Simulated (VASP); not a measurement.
Data:

```
CELL_PARAMETERS angstrom
      1.92249    -3.32985     0.00000
      1.92249     3.32985     0.00000
      0.00000     0.00000     6.29915
ATOMIC_POSITIONS crystal
  Zn 0.66667 0.33333 0.50012
  Zn 0.33333 0.66667 0.00012
  S  0.67793 0.32207 0.87488
  S  0.33333 0.66667 0.37488
```

Computed with PBE GGA, VASP's PBE PAW potentials (set 64) (plane waves; VASP). Settings: 480 eV cut-off, 6×6×4 Γ-centred mesh, Gaussian smearing of 0.050 eV, potentials Zn S.

Task: Which forces act on the atoms, in eV/Å?

Result: 
```json
[
 {"atom": "Zn1", "Fx": "0.000", "Fy": "-0.023", "Fz": "0.008"},
 {"atom": "Zn2", "Fx": "0.000", "Fy": "-0.344", "Fz": "0.032"},
 {"atom": "S3", "Fx": "0.000", "Fy": "0.406", "Fz": "-0.037"},
 {"atom": "S4", "Fx": "0.000", "Fy": "-0.039", "Fz": "-0.003"}
]
```

Task: Give the stress tensor in GPa (positive for a compressed cell).

Result: 
```
 1.10   0.00   0.00
 0.00  -0.48  -0.40
 0.00  -0.40   0.27
```
The pressure is its mean diagonal, 0.30 GPa.

The compound is ZnS in the wurtzite structure, the high-temperature form. This cell was strained or had an atom moved on purpose.
